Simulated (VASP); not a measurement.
These are LDA (Ceperley-Alder, Perdew-Zunger), VASP's LDA PAW potentials (set 64) (plane waves; VASP) values and carry that method's errors.

Input for VASP

KPOINTS:
```
kpoints
0
gamma
9 9 2
0 0 0
```

POSCAR:
```
AlCr2C
1
    2.7827240000     0.0000000000     0.0000000000
   -1.3913620000     2.4099090000     0.0000000000
    0.0000000000     0.0000000000    12.4123490000
Al Cr C
2 4 2
Direct
  0.6666670000   0.3333330000   0.2500000000
  0.3333330000   0.6666670000   0.7500000000
  0.3333330000   0.6666670000   0.4149400000
  0.6666670000   0.3333330000   0.5850600000
  0.6666670000   0.3333330000   0.9149400000
  0.3333330000   0.6666670000   0.0850600000
  0.0000000000   0.0000000000   0.5000000000
  0.0000000000   0.0000000000   0.0000000000
```

INCAR:
```
! general
SYSTEM =AlCr2C
PREC   =Accurate
ENCUT  =400
LREAL  =.FALSE.
LASPH  =.TRUE.

! electronic loop
EDIFF  =1E-6
NELM   =100
ALGO   =Normal
LMAXMIX=4

! smearing
ISMEAR =-1
SIGMA  =0.136

! ions
ISIF   =2

! output
LWAVE  =.FALSE.
LCHARG =.FALSE.
```

POTCAR, in this order: Al Cr_pv C (LDA.64 set). Program: vasp_std.

Output of the run:

**OSZICAR**
```
       N       E                     dE             d eps       ncg     rms          rms(c)
DAV:   1     0.675140434455E+03    0.67514E+03   -0.29604E+04  1792   0.158E+03
DAV:   2    -0.193376736644E+02   -0.69448E+03   -0.67697E+03  1781   0.514E+02
DAV:   3    -0.863498671342E+02   -0.67012E+02   -0.65271E+02  2393   0.154E+02
DAV:   4    -0.888552726350E+02   -0.25054E+01   -0.24514E+01  2212   0.272E+01
DAV:   5    -0.889208986324E+02   -0.65626E-01   -0.62785E-01  2237   0.431E+00    0.398E+01
DAV:   6    -0.796661347873E+02    0.92548E+01   -0.25933E+02  2382   0.106E+02    0.193E+01
DAV:   7    -0.737250985129E+02    0.59410E+01   -0.74981E+01  2263   0.585E+01    0.775E+00
DAV:   8    -0.733042695396E+02    0.42083E+00   -0.39374E+00  2233   0.124E+01    0.271E+00
DAV:   9    -0.732508960803E+02    0.53373E-01   -0.38639E-01  2289   0.381E+00    0.552E-01
DAV:  10    -0.732476206260E+02    0.32755E-02   -0.29254E-02  2280   0.134E+00    0.191E-01
DAV:  11    -0.732473556656E+02    0.26496E-03   -0.19829E-03  2554   0.259E-01    0.712E-02
DAV:  12    -0.732473444763E+02    0.11189E-04   -0.33865E-04  2636   0.130E-01    0.182E-02
DAV:  13    -0.732473455369E+02   -0.10606E-05   -0.36674E-05  2309   0.415E-02    0.823E-03
DAV:  14    -0.732473457487E+02   -0.21179E-06   -0.18812E-05  2129   0.184E-02    0.238E-03
DAV:  15    -0.732473461510E+02   -0.40233E-06   -0.61231E-06  1203   0.699E-03
   1 F= -.73247346E+02 E0= -.73056101E+02  d E =-.382491E+00
```

### OUTCAR
```
------------------------ aborting loop because EDIFF is reached ----------------------------------------
  FORCE on cell =-STRESS in cart. coord.  units (eV):
  Direction    XX          YY          ZZ          XY          YZ          ZX
  --------------------------------------------------------------------------------------
  Total        1.0369713      1.0369707      1.5507602      0.0000000      0.0000000      0.0000000
  in kB       19.9596341     19.9596229     29.8490470      0.0000000      0.0000000      0.0000000
  external PRESSURE =      23.2561013 kB  Pullay stress =       0.0000000 kB
  volume of cell :       83.24
      direct lattice vectors                 reciprocal lattice vectors
     2.782724000  0.000000000  0.000000000     0.359360109  0.207476714  0.000000000
    -1.391362000  2.409909000  0.000000000     0.000000000  0.414953428  0.000000000
     0.000000000  0.000000000 12.412349000     0.000000000  0.000000000  0.080564928
 POSITION                                       TOTAL-FORCE (eV/Angst)
 -----------------------------------------------------------------------------------
      1.39136      0.80330      3.10309        -0.000000     -0.000000      0.000000
     -0.00000      1.60661      9.30926        -0.000000      0.000000      0.000000
     -0.00000      1.60661      5.15038         0.000000     -0.000000     -0.121227
      1.39136      0.80330      7.26197        -0.000000      0.000000      0.121227
      1.39136      0.80330     11.35655        -0.000000      0.000000     -0.121227
     -0.00000      1.60661      1.05579         0.000000     -0.000000      0.121227
      0.00000      0.00000      6.20617        -0.000000      0.000000      0.000000
      0.00000      0.00000      0.00000        -0.000000      0.000000      0.000000
 -----------------------------------------------------------------------------------
    total drift:                               -0.000849      0.000384     -0.000049
  FREE ENERGIE OF THE ION-ELECTRON SYSTEM (eV)
  ---------------------------------------------------
  free  energy   TOTEN  =       -73.2473461510 eV

  energy  without entropy=      -72.8648550076  energy(sigma->0) =      -73.05610058
```
(Selected blocks of OUTCAR.)

At this cut-off the stress carries a Pulay error, which pulls relaxed volumes low.

The structure comes from a computed database's AlCr2C entry, with the cell scaled from the entry's size, so the pressure and forces are those of the scaled cell; how it stands against other phases isn't given here. The cell was not relaxed at this level. The run is one of a series of settings (GGA removed, POTCAR Al Cr_pv C (LDA.64 set) against the base run), some of them coarse on purpose. The run is not spin-polarised, so no magnetic state was tried.
